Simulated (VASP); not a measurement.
Method: LDA (Ceperley-Alder, Perdew-Zunger), VASP's LDA PAW potentials (set 64) (plane waves; VASP 6.6.1).

VASP ran on this input.

### INCAR
```
ALGO  =  Normal
EDIFF  =  1E-6
EDIFFG  =  -0.02
ENCUT  =  500
IBRION  =  2
ISIF  =  3
ISMEAR  =  1
LASPH  =  .TRUE.
LCHARG  =  .FALSE.
LREAL  =  .FALSE.
LWAVE  =  .FALSE.
NELM  =  100
NSW  =  40
PREC  =  Accurate
PSTRESS  =  300
SIGMA  =  0.1
SYSTEM  =  Ca
```

**POSCAR**
```
Ca
1.0
  0.0000000000   2.2673416641   2.2673416641
  2.2673416641   0.0000000000   2.2673416641
  2.2673416641   2.2673416641   0.0000000000
Ca
1
Cartesian
  0.0000000000   0.0000000000   0.0000000000
```

**KPOINTS**
```
Regular mesh
0
gamma
 14 14 14
0 0 0
```

POTCAR, in this order: Ca_sv (LDA.64 set). Program: vasp_std.

Energy and stress use the plane-wave basis of the starting cell.

Problem. Predict the energy per atom (σ→0), volume per atom, band gap (on the k-mesh).

Solution. 
```yaml
energy per atom (σ→0): -1091 meV/atom
band gap (on the k-mesh): none (metal, semimetal or under 0.01 eV)
volume_per_atom: 20.39 Å³/atom
```

### OSZICAR
```
...
       N       E                     dE             d eps       ncg     rms          rms(c)
DAV:   1    -0.109208436144E+01   -0.11366E-01   -0.19500E-02  2176   0.169E+00    0.177E-01
DAV:   2    -0.109145806126E+01    0.62630E-03   -0.17126E-03  2048   0.490E-01    0.698E-02
DAV:   3    -0.109136442918E+01    0.93632E-04   -0.69644E-04  2533   0.238E-01    0.201E-02
DAV:   4    -0.109137506323E+01   -0.10634E-04   -0.21784E-05  1968   0.531E-02    0.126E-02
DAV:   5    -0.109139260144E+01   -0.17538E-04   -0.42059E-05  2553   0.287E-02    0.622E-03
DAV:   6    -0.109139261738E+01   -0.15941E-07   -0.45837E-07  1066   0.752E-03
   4 F= 0.27271690E+01 E0= 0.27272276E+01  d E =-.985890E-01
```

The compound is Ca in the fcc structure. This run relaxes it under an external pressure of 30 GPa. Symmetry was kept, so distortions that lower it aren't found.
